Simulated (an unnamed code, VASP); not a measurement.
# Cross-check of Al22Si17O67 (amorphous 61SiO2-39Al2O3 (mol %)) between VASP and the unnamed code, part 2 of 2

Aim: how closely do two programs agree when they are given the same cell, functional and k mesh? Of the first pair: The structure shown is the start of the unnamed-code relaxation below; VASP solves that cell, so the two are compared at the walk's first step.

VASP 6.6.1 and the unnamed code.

So far. Step 3 (VASP: single point, PBE, start cell, pair 1): The run ends at a pressure of 2.14 GPa, with forces up to 2.1 eV/Å.

### Step 6. VASP: single point, PBE, relaxed cell, pair 2

Level of this step: PBE; plane waves and PAW (Si, Al, O) (VASP).

The same cell, functional, mesh and smearing now go to VASP, with its own data sets.

File INCAR:

```
SYSTEM = Al22Si17O67
PREC = Accurate
ENCUT = 600
EDIFF = 1E-06
NELM = 120
ISMEAR = -1
SIGMA = 0.025
LREAL = Auto
ALGO = Normal
GGA = PE
NBANDS = 344
LORBIT = 11
LWAVE = .FALSE.
LCHARG = .FALSE.
ISIF = 2
LASPH = .TRUE.
GGA_COMPAT = .FALSE.
EFERMI = MIDGAP
NCORE = 2
```

File POSCAR:

```
Al22Si17O67
1.0
   10.7345780000      0.1807360000      0.1435990000
    0.1807360000     11.2864590000     -0.1949120000
    0.1435990000     -0.1949120000     11.1301700000
Si Al O
17 22 67
Direct
    0.2734100000      0.4510700000      0.5094700000
    0.9391700000      0.6749400000      0.2075300000
    0.4214000000      0.7437000000      0.3813500000
    0.5687000000      0.1916800000      0.5879400000
    0.5842800000      0.5802400000      0.9721500000
    0.2943500000      0.5831700000      0.0376000000
    0.9759200000      0.0207300000      0.2810600000
    0.7248100000      0.3197300000      0.2270900000
    0.8910700000      0.4510500000      0.7695300000
    0.5096800000      0.7052000000      0.6521600000
    0.2535400000      0.7007800000      0.8077600000
    0.2938200000      0.1877000000      0.4725100000
    0.1352700000      0.6756900000      0.4253500000
    0.5353500000      0.9353300000      0.2236300000
    0.6632900000      0.4598200000      0.6014000000
    0.2861400000      0.1893500000      0.9339200000
    0.7262500000      0.0166800000      0.4255100000
    0.2062000000      0.0269300000      0.6997500000
    0.6529500000      0.6892500000      0.2081700000
    0.9950000000      0.2860200000      0.3521600000
    0.1698900000      0.3430400000      0.1165300000
    0.0261800000      0.7951700000      0.6649600000
    0.0553500000      0.2489800000      0.6337500000
    0.9675300000      0.2508000000      0.9064700000
    0.5423800000      0.4895600000      0.3678000000
    0.7015700000      0.3393900000      0.9537600000
    0.7492200000      0.8834600000      0.6630200000
    0.5469600000      0.0828300000      0.9924700000
    0.1874900000      0.9354300000      0.9557400000
    0.9351500000      0.4087800000      0.1518500000
[... 70 atom lines left out ...]
    0.5253200000      0.6455600000      0.3099000000
    0.8907900000      0.5707700000      0.8500100000
    0.0263100000      0.9282400000      0.9273100000
    0.5292600000      0.9456000000      0.8983500000
    0.2765300000      0.4402100000      0.6548400000
    0.6686500000      0.4849400000      0.4611800000
```

File KPOINTS:

```
Automatic mesh
0
Gamma
1 1 1
0 0 0
```

Potentials, in the order of the species: Si, Al and O (PBE family, release 64).

On the command line:

```console
> mpirun -np 8 vasp_gam
```

What it wrote:

```text
[... set-up lines as in an earlier step ...]
 entering main loop
       N       E                     dE             d eps       ncg     rms          rms(c)
DAV:   1     0.513095465956E+04    0.51310E+04   -0.34004E+05   696   0.171E+03
DAV:   2    -0.451837950292E+03   -0.55828E+04   -0.54034E+04   864   0.384E+02
DAV:   3    -0.905882975708E+03   -0.45405E+03   -0.45101E+03   800   0.116E+02
DAV:   4    -0.915290026687E+03   -0.94071E+01   -0.93637E+01   824   0.180E+01
[...]
DAV:  17    -0.800084804459E+03    0.30301E-05   -0.87409E-05   856   0.283E-02    0.226E-02
DAV:  18    -0.800084800531E+03    0.39281E-05   -0.67107E-05   816   0.205E-02    0.852E-03
DAV:  19    -0.800084801135E+03   -0.60334E-06   -0.78924E-06   784   0.661E-03
   1 F= -.80008480E+03 E0= -.80008480E+03  d E =0.000000E+00
```

Parts of OUTCAR (step 6):

```text
  Total       -1.8118761     -1.4708160     -1.7920449     -0.1963099      0.1280166      0.1008383
  in kB       -2.1543754     -1.7488446     -2.1307955     -0.2334185      0.1522156      0.1198998
  external PRESSURE =      -2.0113385 kB  Pullay stress =       0.0000000 kB

 POSITION                                       TOTAL-FORCE (eV/Angst)
 -----------------------------------------------------------------------------------
      3.08962      5.04110      5.62183        -0.029774      0.017587      0.008323
     10.23338      7.74697      2.31315         0.050763      0.005915      0.011249
      4.71273      8.39557      4.16005        -0.007677     -0.008696      0.020404
      6.22383      2.15158      6.58818        -0.008909      0.074464      0.002069
      6.51647      6.46497     10.79100        -0.023234      0.028531     -0.040067
      3.27052      6.62780      0.34710         0.014814      0.000529     -0.022836
     10.52020      0.35557      3.26435        -0.020634     -0.022584      0.009197
      7.87093      3.69536      2.56931        -0.019079      0.034116      0.015837
[...]
8.00159     10.28500      5.66403        -0.007835     -0.027682      0.042300
      8.77684      8.20148      2.86167        -0.050495      0.005561      0.011345
      8.94636      9.14098     10.67107        -0.007267      0.002348      0.003342
      0.45895      1.64650      3.02011         0.015592      0.045930     -0.002222
      2.46385      0.66190      9.74518        -0.010792     -0.030683     -0.005662
[...]
-----------------------------------------------------------------------------------
    total drift:                               -0.004335     -0.025954      0.013924

  FREE ENERGIE OF THE ION-ELECTRON SYSTEM (eV)
  ---------------------------------------------------
  free  energy   TOTEN  =      -800.0848011347 eV

  energy  without entropy=     -800.0848011347  energy(sigma->0) =     -800.08480113

[... 1 part as in an earlier step ...]

[... 2 further parts left out ...]
[key lines of the parts left out:]
E-fermi :   4.1435
```

The run ends at a pressure of -0.20 GPa, with forces up to 0.077 eV/Å.

### Step 7. Side by side

What differs besides the data sets and the points named for the pairs above, as far as they apply: the cutoff is 420 eV in the unnamed code and 600 eV in VASP (PREC = Accurate, projectors in real space). Total energies have different zeros and are not compared.

The two programs side by side:

```tsv
quantity	unnamed code	VASP	difference
pressure (GPa)	0.00	-0.20	+0.20
gap on the k mesh (eV)	3.787	3.775	+0.013
```

Forces on 7 of the 106 atoms, those with the largest forces and the largest differences (eV/Å; atoms numbered as in POSCAR):

```tsv
atom	unnamed code x, y, z	VASP x, y, z
Si4	0.000, 0.012, 0.007	-0.009, 0.074, 0.002
Si11	0.004, 0.006, -0.006	0.058, -0.040, -0.012
Si15	0.005, -0.003, 0.000	0.032, -0.003, 0.069
O41	0.001, 0.005, 0.002	0.012, -0.059, -0.008
O63	-0.001, -0.003, 0.001	0.064, -0.028, 0.013
O76	-0.006, 0.009, 0.006	-0.033, 0.055, 0.038
O106	-0.007, 0.005, -0.004	-0.017, 0.018, -0.068
```

The forces differ by 21 meV/Å r.m.s., where the r.m.s. force is 0.005 eV/Å in the unnamed code and 0.021 eV/Å in VASP: the atoms lie near their places of rest in the unnamed code, so a percentage would say little (all taken over all components). A gap on the mesh is an upper bound, since the band edges may lie between its points.

### Step 8. What came out

| Property | Result |
| --- | --- |
| r.m.s. force difference (single point, PBE, start cell, pair 1) | 3.9 % of the r.m.s. force |
| r.m.s. force difference (single point, PBE, relaxed cell, pair 2) | 21 meV/Å |

**Reading.** The r.m.s. force difference is 21 meV/Å (single point, PBE, relaxed cell, pair 2), beyond the 12 meV/Å picked in this series as the mark of a large difference. What causes the difference of the single point, PBE, start cell, pair 1 pair stays open here. What causes the difference of the single point, PBE, relaxed cell, pair 2 pair stays open here. Such differences can come from data sets, numerical settings and the points named under the comparisons, not from the functional's error against experiment.

[Lines on the potential files, build, host, timing and source positions are cut from VASP's logs without a mark.]

[Logs are printed without paths, hosts, clocks, repeated set-up lines and the standing remarks that a program may print on its own settings, such as how far it seeks lower states.]

[Hosts, paths, dates, database ids (printed as entryN), source tags and the programs' standing remarks are cut or masked in the printed files.]

[VASP runs that did not converge can be left out without a line of their own.]
